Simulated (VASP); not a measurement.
# NaSrLiS2 with PBE: from relaxation to properties, part 3 of 7

Wanted: the relaxed cell of NaSrLiS2 and its properties. The cell is invented: it takes the structure of a Materials Project entry for NaLiCdS2 (space group 156 there), with some of its atoms replaced by other elements, volume scaled by an estimate. It may not be a known or stable phase. Left out of this account: 1 further run (vcrelax: its dispersion library returned no energy). The atoms of the start are displaced at random from the sites of a P3m1 cell.

VASP 6.6.1, plane waves and PAW; the level of theory is named at each step.

So far, gap on the k-mesh (eV): step 2 (rough relaxation of the start cell) 2.69; step 3 (relaxing cell and atoms (PBE)) 2.68. The relaxed cell has a = 4.366, c = 7.494 Å (conventional setting).

## (4) Single point with fields (PBE)

Level of this step: PBE; plane waves and PAW (Sr_sv, S, Na_pv, Li_sv); invented cell (VASP).

The relaxed cell gets a fresh self-consistent run, on a basis set for its own volume, to fix the density and to check the remaining stress.

Input file INCAR:

```
SYSTEM = NaSrLiS2
PREC = Accurate
ENCUT = 650
EDIFF = 1E-06
NELM = 100
ISMEAR = 0
SIGMA = 0.05
LREAL = .FALSE.
ALGO = Normal
GGA = PE
NBANDS = 22
LORBIT = 11
LWAVE = .FALSE.
LCHARG = .TRUE.
ISIF = 2
LELF = .TRUE.
LVHAR = .TRUE.
```

Input file POSCAR:

```
NaSrLiS2
1.0
    4.3660983257      0.0000000000      0.0000000000
   -2.1830491678      3.7811520644      0.0000000000
    0.0000000000      0.0000000000      7.4936637596
Sr S Na Li
1 2 1 1
Direct
    0.6666666670      0.3333333330      0.3571367486
    0.3333333330      0.6666666670      0.1821602464
    0.6666666670      0.3333333330      0.7400622896
    0.0000000000      0.0000000000      0.9665531349
    0.3333333330      0.6666666670      0.7515155805
```

Input file KPOINTS:

```
Automatic mesh
0
Gamma
6 6 3
0 0 0
```

PAW data sets: Sr_sv, S, Na_pv and Li_sv (PBE family, release 64).

Launch:

```bash
$ mpirun -np 2 vasp_std
```

The program printed:

```text
[banner, memory and clock lines left out]
running    2 mpi-ranks, on    1 nodes
 distrk:  each k-point on    2 cores,    1 groups
 distr:  one band on    1 cores,    2 groups

 POSCAR found type information on POSCAR SrS NaLi
 POSCAR found :  4 types and       5 ions
 LDA part: xc-table for (Slater+PW92), standard interpolation
 POSCAR, INCAR and KPOINTS ok, starting setup
 FFT: planning ... GRIDC
 FFT: planning ... GRID_SOFT
 FFT: planning ... GRID
 WAVECAR not read
 entering main loop
       N       E                     dE             d eps       ncg     rms          rms(c)
DAV:   1     0.259615939717E+03    0.25962E+03   -0.15283E+04   748   0.166E+03
DAV:   2     0.965934495555E+01   -0.24996E+03   -0.23497E+03   782   0.363E+02
DAV:   3    -0.195498452130E+02   -0.29209E+02   -0.28765E+02  1232   0.107E+02
DAV:   4    -0.214451781412E+02   -0.18953E+01   -0.18831E+01  1216   0.246E+01
DAV:   5    -0.216046134235E+02   -0.15944E+00   -0.15941E+00  1162   0.479E+00    0.169E+01
DAV:   6    -0.202978718982E+02    0.13067E+01   -0.26916E+00   966   0.688E+00    0.117E+01
DAV:   7    -0.202395369654E+02    0.58335E-01   -0.11485E+00  1096   0.469E+00    0.386E+00
DAV:   8    -0.202302731732E+02    0.92638E-02   -0.25487E-01   946   0.224E+00    0.732E-01
DAV:   9    -0.202291560595E+02    0.11171E-02   -0.16426E-02   952   0.635E-01    0.283E-01
DAV:  10    -0.202310426634E+02   -0.18866E-02   -0.21860E-03   884   0.248E-01    0.117E-01
DAV:  11    -0.202317447988E+02   -0.70214E-03   -0.68164E-04  1028   0.143E-01    0.679E-02
DAV:  12    -0.202319065452E+02   -0.16175E-03   -0.25033E-04   956   0.751E-02    0.236E-02
DAV:  13    -0.202319324083E+02   -0.25863E-04   -0.36288E-05  1018   0.288E-02    0.993E-03
DAV:  14    -0.202319374899E+02   -0.50816E-05   -0.64219E-06   790   0.115E-02    0.446E-03
DAV:  15    -0.202319392771E+02   -0.17872E-05   -0.15467E-06   756   0.663E-03    0.295E-03
DAV:  16    -0.202319395674E+02   -0.29029E-06   -0.34233E-07   638   0.362E-03
   1 F= -.20231940E+02 E0= -.20231940E+02  d E =-.732382E-15
```

Run time: 15 s. Hardware: 2 MPI ranks of Intel Xeon 6975P-C (Granite Rapids), shared host; peak memory 0.44 GiB.

Parts of OUTCAR (step 4):

```text
  LATTYP: Found a hexagonal cell.
 ALAT       =     4.3660983257
 C/A-ratio  =     1.7163295924

The static configuration has the point symmetry C_3v.

 Found     17 irreducible k-points:

   ENCUT  =  650.0 eV  47.77 Ry    6.91 a.u.   9.08  9.08 15.58*2*pi/ulx,y,z

   NELECT =      32.0000    total number of electrons

 E-fermi :   1.0142

 k-point     1 :       0.0000    0.0000    0.0000
  band No.  band energies     occupation
    ...
     12       0.1036      2.00000
     13       0.1036      2.00000
     14       0.5164      2.00000
     15       0.7279      2.00000
     16       0.7279      2.00000
     17       3.4295      0.00000
     18       5.7783      0.00000
     19       6.0438      0.00000
     20       6.0438      0.00000
     21       7.0671      0.00000
    ...

 k-point     2 :       0.1667    0.0000    0.0000
  band No.  band energies     occupation
    ...
     12      -0.2298      2.00000
     13       0.1081      2.00000
     14       0.2323      2.00000
     15       0.5566      2.00000
     16       0.5962      2.00000
     17       4.1043      0.00000
     18       5.3464      0.00000
     19       5.9262      0.00000
     20       6.1191      0.00000
     21       6.8584      0.00000
    ...

  Total        0.0087292      0.0087292      0.0024352     -0.0000000     -0.0000000     -0.0000000
  in kB        0.1130511      0.1130511      0.0315381     -0.0000000     -0.0000000     -0.0000000
  external PRESSURE =       0.0858801 kB  Pullay stress =       0.0000000 kB

  energy-cutoff  :      650.00
  volume of cell :      123.71
      direct lattice vectors                 reciprocal lattice vectors
     4.366098326  0.000000000  0.000000000     0.229037444  0.132234830  0.000000000
    -2.183049168  3.781152064  0.000000000     0.000000000  0.264469660  0.000000000
     0.000000000  0.000000000  7.493663760     0.000000000  0.000000000  0.133446073

 POSITION                                       TOTAL-FORCE (eV/Angst)
 -----------------------------------------------------------------------------------
      2.18305      1.26038      2.67626        -0.000000      0.000000     -0.002835
     -0.00000      2.52077      1.36505        -0.000000     -0.000000      0.002087
      2.18305      1.26038      5.54578         0.000000      0.000000     -0.008251
      0.00000      0.00000      7.24302         0.000000     -0.000000      0.003554
     -0.00000      2.52077      5.63161        -0.000000     -0.000000      0.005445
 -----------------------------------------------------------------------------------
    total drift:                               -0.000001      0.000001     -0.001189

  FREE ENERGIE OF THE ION-ELECTRON SYSTEM (eV)
  ---------------------------------------------------
  free  energy   TOTEN  =       -20.2319395674 eV

  energy  without entropy=      -20.2319395674  energy(sigma->0) =      -20.23193957

[... 5 parts as in an earlier step ...]

[... 6 further parts left out ...]
```

This step gave:

```yaml
scf_cycles: 16
pressure: 0.008588 GPa
gap_on_the_k_mesh: 2.680 eV
```

Valence electrons inside each PAW sphere by angular momentum. Sphere charges, by row:

```
atom  s (e)  p (e)  d (e)  tot (e)
 Sr1  2.022  5.781  0.239    8.042
  S2  1.319  2.449      0    3.768
  S3  1.312  2.428      0     3.74
 Na4   0.05  5.979      0     6.03
 Li5  2.017  0.045      0    2.062
```

ELF in the ac plane at fractional y = 0.333, with atoms of Sr and S within 0.2 Å of it. It is the smooth field of the valence electrons, not physical close to the nuclei.

Ten even steps from '_' (0.01) to '@' (0.86), each cell a mean:
```
______________::--==--::..__
__________..--**######**==::
::______..==##%%@@@@@@@@##++
==..____--##@@@@@@@@@@@@@@%%
**::__..++%%@@@@@@%%%%@@@@@@
**::__..++%%@@@@##--**@@@@@@
**::__..++%%@@@@##==**@@@@@@
**::__..++%%@@@@@@%%@@@@@@%%
++::__..==##%%@@@@@@@@@@@@%%
--..____::++##%%%%%%%%%%##**
..______..::::::::----::::::
______________..::::::..____
____________::**%%%%%%##--..
__________..**@@@@%%@@@@##::
__..::..__::##@@%%**##@@%%--
__::++--..::**@@%%**##@@%%--
..++##**::..==@@@@%%@@@@**..
==##%%##++....**@@@@@@##--..
**%%@@%%##--..::++##**--....
##%%@@%%##==..____....____--
##%%%%%%##++::__________..==
++**##****==::__________..--
::::----::..______________..
____________________________
```
Columns run along a (4.4 Å), rows up along c (7.5 Å). Atoms in or near the plane, at fractional coordinates: Sr at (0.67, 0.36), S at (0.67, 0.74).

Valence density in the ac plane at fractional y = 0.333, with atoms of Sr and S within 0.2 Å of it. It is the smooth field of the valence electrons, not physical close to the nuclei.

Values in e/Å³, 24 rows by 14 columns, each cell a mean:
```
0.0 0.0 0.0 0.0 0.0 0.0 0.0 0.0 0.1 0.1 0.1 0.1 0.0 0.0
0.0 0.0 0.0 0.0 0.0 0.0 0.1 0.1 0.1 0.2 0.1 0.1 0.1 0.1
0.1 0.0 0.0 0.0 0.0 0.1 0.1 0.2 0.4 0.4 0.4 0.3 0.2 0.1
0.1 0.0 0.0 0.0 0.1 0.1 0.3 0.5 0.8 0.9 0.8 0.6 0.3 0.2
0.1 0.1 0.0 0.0 0.1 0.2 0.4 0.9 1.1 1.0 1.0 1.0 0.5 0.3
0.1 0.1 0.0 0.1 0.1 0.2 0.5 1.0 0.8 0.2 0.6 1.1 0.7 0.3
0.1 0.1 0.0 0.1 0.1 0.2 0.5 1.0 0.9 0.3 0.7 1.1 0.7 0.3
0.1 0.1 0.0 0.0 0.1 0.2 0.4 0.8 1.1 1.1 1.1 0.9 0.5 0.2
0.1 0.0 0.0 0.0 0.1 0.1 0.2 0.5 0.7 0.9 0.8 0.6 0.3 0.2
0.0 0.0 0.0 0.0 0.0 0.1 0.1 0.3 0.4 0.4 0.4 0.3 0.2 0.1
0.0 0.0 0.0 0.0 0.0 0.0 0.1 0.1 0.2 0.2 0.2 0.2 0.1 0.1
0.0 0.0 0.0 0.0 0.0 0.0 0.1 0.2 0.3 0.3 0.3 0.2 0.1 0.0
0.0 0.0 0.0 0.0 0.0 0.1 0.2 0.5 0.9 1.2 1.1 0.6 0.2 0.1
0.0 0.0 0.0 0.0 0.0 0.1 0.3 1.2 2.0 2.4 2.2 1.4 0.5 0.1
0.1 0.0 0.0 0.0 0.1 0.2 0.6 1.8 2.8 3.3 3.1 2.1 0.9 0.2
0.1 0.1 0.1 0.1 0.1 0.2 0.6 1.8 2.9 3.3 3.1 2.2 0.9 0.3
0.1 0.1 0.1 0.1 0.1 0.2 0.4 1.3 2.3 2.8 2.5 1.6 0.6 0.2
0.1 0.2 0.2 0.2 0.1 0.1 0.2 0.6 1.1 1.5 1.3 0.7 0.3 0.1
0.2 0.2 0.2 0.2 0.2 0.1 0.1 0.2 0.4 0.5 0.4 0.2 0.1 0.1
0.2 0.2 0.2 0.2 0.2 0.1 0.1 0.1 0.1 0.1 0.1 0.1 0.1 0.1
0.1 0.2 0.2 0.2 0.1 0.1 0.1 0.0 0.0 0.0 0.0 0.0 0.1 0.1
0.1 0.1 0.1 0.1 0.1 0.1 0.0 0.0 0.0 0.0 0.0 0.0 0.0 0.1
0.1 0.1 0.1 0.1 0.1 0.0 0.0 0.0 0.0 0.0 0.0 0.0 0.0 0.0
0.0 0.1 0.1 0.1 0.0 0.0 0.0 0.0 0.0 0.0 0.0 0.0 0.0 0.0
```
Columns run along a (4.4 Å), rows up along c (7.5 Å). Atoms in or near the plane, at fractional coordinates: Sr at (0.67, 0.36), S at (0.67, 0.74).

Electrostatic potential energy in the ac plane at fractional y = 0.333, with atoms of Sr and S within 0.2 Å of it. With pseudopotentials it is smooth inside the atoms' cores, unlike the true potential.

Ten even steps from '_' (-56 eV) to '@' (5 eV), each cell a mean:
```
@@@@@@@@@@@@@@@@@@@@@@@@@@@@
@@@@@@@@@@@@@@@@@@@@@@@@@@@@
@@@@@@@@@@@@@@@@@@@@@@@@@@@@
@@@@@@@@@@@@@@%%**++**%%@@@@
@@@@@@@@@@@@@@**..____==%%@@
@@@@@@@@@@@@%%--______..##@@
@@@@@@@@@@@@%%--______..##@@
@@@@@@@@@@@@@@**::__..++%%@@
@@@@@@@@@@@@@@%%##****%%@@@@
@@@@@@@@@@@@@@@@@@@@@@@@@@@@
@@@@@@@@@@@@@@@@@@@@@@@@@@@@
@@@@@@@@@@@@@@%%%%%%%%%%@@@@
@@@@@@@@@@@@%%####**####%%@@
@@@@@@@@@@%%%%##**++****##%%
@@@@@@@@@@%%##**++==++**##%%
@@@@@@@@@@%%##**++==++**##%%
@@@@@@@@@@%%##****++++**##%%
@@@@@@@@@@@@%%####****##%%@@
@@@@@@@@@@@@@@%%%%####%%@@@@
@@@@@@@@@@@@@@@@@@%%@@@@@@@@
@@@@@@@@@@@@@@@@@@@@@@@@@@@@
@@@@@@@@@@@@@@@@@@@@@@@@@@@@
@@@@@@@@@@@@@@@@@@@@@@@@@@@@
@@@@@@@@@@@@@@@@@@@@@@@@@@@@
```
Columns run along a (4.4 Å; values clipped at the 3rd and 97th percentile), rows up along c (7.5 Å). Atoms in or near the plane, at fractional coordinates: Sr at (0.67, 0.36), S at (0.67, 0.74).

In this run the pressure is 0.01 GPa, small enough to go on.

## (5) Bands along the symmetry lines (PBE)

The mesh alone shows little of the dispersion and can miss band extrema, so KPOINTS_OPT adds a path through the symmetry points after the self-consistent cycle.

Input file INCAR:

```
SYSTEM = NaSrLiS2
PREC = Accurate
ENCUT = 650
EDIFF = 1E-06
NELM = 100
ISMEAR = 0
SIGMA = 0.05
LREAL = .FALSE.
ALGO = Normal
GGA = PE
NBANDS = 31
LORBIT = 11
LWAVE = .FALSE.
LCHARG = .FALSE.
KPAR = 2
```

POSCAR is that of step 4.

KPOINTS is that of step 4.

Input file KPOINTS_OPT:

```
Line mode
16
Line-mode
Reciprocal
  0.00000000   0.00000000   0.00000000 GAMMA
  0.50000000   0.00000000   0.00000000 M

  0.50000000   0.00000000   0.00000000 M
  0.33333333   0.33333333   0.00000000 K

  0.33333333   0.33333333   0.00000000 K
  0.00000000   0.00000000   0.00000000 GAMMA

  0.00000000   0.00000000   0.00000000 GAMMA
  0.00000000   0.00000000   0.50000000 A

  0.00000000   0.00000000   0.50000000 A
  0.50000000   0.00000000   0.50000000 L

  0.50000000   0.00000000   0.50000000 L
  0.33333333   0.33333333   0.50000000 H

  0.33333333   0.33333333   0.50000000 H
  0.00000000   0.00000000   0.50000000 A

  0.50000000   0.00000000   0.50000000 L
  0.50000000   0.00000000   0.00000000 M

  0.33333333   0.33333333   0.00000000 K
  0.33333333   0.33333333   0.50000000 H
```

Launch:

```bash
$ mpirun -np 2 vasp_std
```

The program printed:

```text
[... set-up lines as in an earlier step ...]
 entering main loop
       N       E                     dE             d eps       ncg     rms          rms(c)
DAV:   1     0.254775101964E+03    0.25478E+03   -0.14319E+04  1054   0.117E+03
DAV:   2     0.650273465649E+01   -0.24827E+03   -0.22595E+03  1085   0.291E+02
DAV:   3    -0.199437093249E+02   -0.26446E+02   -0.26074E+02  1643   0.832E+01
DAV:   4    -0.215185276187E+02   -0.15748E+01   -0.15499E+01  1717   0.171E+01
DAV:   5    -0.216064209574E+02   -0.87893E-01   -0.87880E-01  1445   0.263E+00    0.169E+01
DAV:   6    -0.203025052151E+02    0.13039E+01   -0.14372E+00  1402   0.484E+00    0.115E+01
DAV:   7    -0.202372906456E+02    0.65215E-01   -0.69648E-01  1364   0.328E+00    0.370E+00
DAV:   8    -0.202294978038E+02    0.77928E-02   -0.13744E-01  1403   0.142E+00    0.732E-01
DAV:   9    -0.202300046798E+02   -0.50688E-03   -0.87403E-03  1318   0.468E-01    0.298E-01
DAV:  10    -0.202312910328E+02   -0.12864E-02   -0.14487E-03  1257   0.163E-01    0.116E-01
DAV:  11    -0.202316817685E+02   -0.39074E-03   -0.23424E-04  1428   0.697E-02    0.866E-02
DAV:  12    -0.202318856326E+02   -0.20386E-03   -0.15320E-04  1243   0.447E-02    0.196E-02
DAV:  13    -0.202319347467E+02   -0.49114E-04   -0.61723E-05  1292   0.287E-02    0.968E-03
DAV:  14    -0.202319373146E+02   -0.25679E-05   -0.52980E-06  1285   0.809E-03    0.600E-03
DAV:  15    -0.202319392404E+02   -0.19259E-05   -0.15745E-06  1142   0.484E-03    0.284E-03
DAV:  16    -0.202319396731E+02   -0.43265E-06   -0.35196E-07   996   0.279E-03
   1 F= -.20231940E+02 E0= -.20231940E+02  d E =-.343660E-27
 Start KPOINTS_OPT (optional k-point list driver)
k-point batch [1-17\144]
       N       E                     dE             ncg
DAV:   1    -0.238590809852E+04   -0.11081E+05     1054
DAV:   2    -0.648768026182E+04   -0.41018E+04     1084
DAV:   3    -0.692980063753E+04   -0.44212E+03     1612
DAV:   4    -0.695877287653E+04   -0.28972E+02     1737
DAV:   5    -0.696022470419E+04   -0.14518E+01     1395
DAV:   6    -0.696024849387E+04   -0.23790E-01     1536
DAV:   7    -0.696024976777E+04   -0.12739E-02     1397
DAV:   8    -0.696024978749E+04   -0.19722E-04     1497
DAV:   9    -0.696024978815E+04   -0.65206E-06      927
[...]
k-point batch [137-144\144]
       N       E                     dE             ncg
DAV:   1     0.855877799283E+04   -0.10088E+05      496
DAV:   2     0.668171280287E+04   -0.18771E+04      512
DAV:   3     0.648069980839E+04   -0.20101E+03      757
DAV:   4     0.646644418349E+04   -0.14256E+02      824
DAV:   5     0.646579702418E+04   -0.64716E+00      698
DAV:   6     0.646579114277E+04   -0.58814E-02      736
DAV:   7     0.646579096211E+04   -0.18066E-03      714
DAV:   8     0.646579095960E+04   -0.25052E-05      704
DAV:   9     0.646579095953E+04   -0.76448E-07      515
```

The job ended after 1.8 min (2 MPI ranks; peak memory 0.75 GiB).

From OUTCAR (step 5):

```text
   k-points           NKPTS =     17   k-points in BZ     NKDIM =     17   number of bands    NBANDS=     31

   NELECT =      32.0000    total number of electrons

 E-fermi :   1.1251

 k-point     1 :       0.0000    0.0000    0.0000
  band No.  band energies     occupation
    ...
     12       0.1037      2.00000
     13       0.1037      2.00000
     14       0.5164      2.00000
     15       0.7279      2.00000
     16       0.7279      2.00000
     17       3.4295      0.00000
     18       5.7783      0.00000
     19       6.0438      0.00000
     20       6.0438      0.00000
     21       7.0671      0.00000
    ...

  Total        0.0079309      0.0079309      0.0017516     -0.0000000      0.0000000      0.0000000
  in kB        0.1027126      0.1027126      0.0226849     -0.0000000      0.0000000      0.0000000
  external PRESSURE =       0.0760367 kB  Pullay stress =       0.0000000 kB

 POSITION                                       TOTAL-FORCE (eV/Angst)
 -----------------------------------------------------------------------------------
      2.18305      1.26038      2.67626        -0.000000      0.000000     -0.002859
     -0.00000      2.52077      1.36505         0.000000     -0.000000      0.002207
      2.18305      1.26038      5.54578         0.000000      0.000000     -0.008371
      0.00000      0.00000      7.24302        -0.000000      0.000000      0.003562
     -0.00000      2.52077      5.63161        -0.000000     -0.000000      0.005461
 -----------------------------------------------------------------------------------
    total drift:                               -0.000001      0.000001     -0.001184

  FREE ENERGIE OF THE ION-ELECTRON SYSTEM (eV)
  ---------------------------------------------------
  free  energy   TOTEN  =       -20.2319396731 eV

  energy  without entropy=      -20.2319396731  energy(sigma->0) =      -20.23193967

[... 8 parts as in an earlier step ...]

[... 8 further parts left out ...]
```

This step gave:

```
bands                             : 31
Fermi energy                      : 1.125 eV
pressure                          : 0.007604 GPa
least gap on mesh and path        : 2.673 eV
least direct gap on mesh and path : 2.702 eV
valence top at k                  : 0, 0, 0.5
```

Electronic bands along the path, in eV, zero at the valence-band top; v1 is the highest filled band, c1 the lowest empty one:

| point | v4 | v3 | v2 | v1 | c1 | c2 | c3 | c4 |
| --- | --- | --- | --- | --- | --- | --- | --- | --- |
| Γ | -0.65 | -0.24 | -0.03 | -0.03 | 2.67 | 5.02 | 5.29 | 5.29 |
| 0.53 of the way | -0.95 | -0.65 | -0.31 | -0.20 | 3.77 | 4.27 | 5.13 | 5.60 |
| M | -0.93 | -0.67 | -0.49 | -0.28 | 3.70 | 4.24 | 5.29 | 6.13 |
| 0.53 of the way | -0.96 | -0.86 | -0.69 | -0.31 | 3.74 | 4.42 | 5.55 | 5.87 |
| K | -1.17 | -1.07 | -0.69 | -0.35 | 3.77 | 4.55 | 5.41 | 5.80 |
| 0.47 of the way | -1.03 | -0.72 | -0.48 | -0.20 | 3.88 | 4.32 | 5.23 | 5.52 |
| Γ | -0.65 | -0.24 | -0.03 | -0.03 | 2.67 | 5.02 | 5.29 | 5.29 |
| 0.47 of the way | -0.66 | -0.49 | -0.02 | -0.02 | 3.05 | 5.01 | 5.33 | 5.33 |
| A | -0.68 | -0.68 | 0.00 | 0.00 | 3.68 | 4.65 | 5.37 | 5.37 |
| 0.47 of the way | -0.71 | -0.58 | -0.31 | -0.19 | 3.63 | 4.52 | 5.31 | 5.64 |
| L | -0.81 | -0.71 | -0.33 | -0.16 | 3.66 | 3.90 | 5.36 | 6.61 |
| 0.47 of the way | -1.08 | -0.80 | -0.37 | -0.08 | 3.73 | 3.87 | 5.70 | 6.15 |
| H | -1.37 | -1.04 | -0.35 | -0.03 | 3.80 | 3.85 | 5.86 | 5.99 |
| 0.47 of the way | -0.95 | -0.58 | -0.39 | -0.16 | 3.60 | 4.27 | 5.60 | 5.84 |
| A | -0.68 | -0.68 | 0.00 | 0.00 | 3.68 | 4.65 | 5.37 | 5.37 |
| jump to L | -0.81 | -0.71 | -0.33 | -0.16 | 3.66 | 3.90 | 5.36 | 6.61 |
| 0.47 of the way | -0.82 | -0.76 | -0.39 | -0.21 | 3.66 | 4.07 | 5.39 | 6.20 |
| M | -0.93 | -0.67 | -0.49 | -0.28 | 3.70 | 4.24 | 5.29 | 6.13 |
| jump to K | -1.17 | -1.07 | -0.69 | -0.35 | 3.77 | 4.55 | 5.41 | 5.80 |
| 0.53 of the way | -1.28 | -1.10 | -0.48 | -0.15 | 3.78 | 4.13 | 5.65 | 5.88 |
| H | -1.37 | -1.04 | -0.35 | -0.03 | 3.80 | 3.85 | 5.86 | 5.99 |

Of the projections kept (Sr, S, Na, Li), the largest for each band there; the rest of the weight can lie on other orbitals:

```csv
point,v4,v3,v2,v1,c1,c2,c3,c4
Γ,S 0.87,S 0.88,S 0.97,S 0.97,S 0.58,Sr 0.44,Sr 0.95,Sr 0.95
M,S 0.89,S 0.89,S 0.93,S 0.91,Sr 0.85,Sr 0.58,S 0.38,Sr 0.55
K,S 0.90,S 0.89,S 0.90,S 0.91,Sr 0.87,Sr 0.62,Sr 0.87,Sr 0.57
Γ,S 0.87,S 0.88,S 0.97,S 0.97,S 0.58,Sr 0.44,Sr 0.95,Sr 0.95
A,S 0.87,S 0.87,S 0.96,S 0.96,S 0.74,S 0.54,Sr 0.91,Sr 0.91
L,S 0.89,S 0.90,S 0.94,S 0.91,Sr 0.69,Sr 0.69,Sr 0.34,Sr 0.55
```

The path finds the gap of the mesh within 0.02 eV, so the mesh comes close to both band edges.

(Part 3 of 7 ends here.)

[Lines on the potential files, build, host, timing and source positions are cut from VASP's logs without a mark.]

[Logs are printed without paths, hosts, clocks, repeated set-up lines and the standing remarks that a program may print on its own settings, such as how far it seeks lower states.]

[Hosts, paths, dates, database ids (printed as entryN), source tags and the programs' standing remarks are cut or masked in the printed files.]

[A measured line is paired with the nearest computed mode of its activity, which favours agreement.]

[In band tables of VASP the shares of atoms and orbitals are scaled to a sum of 1 inside the atoms' spheres.]
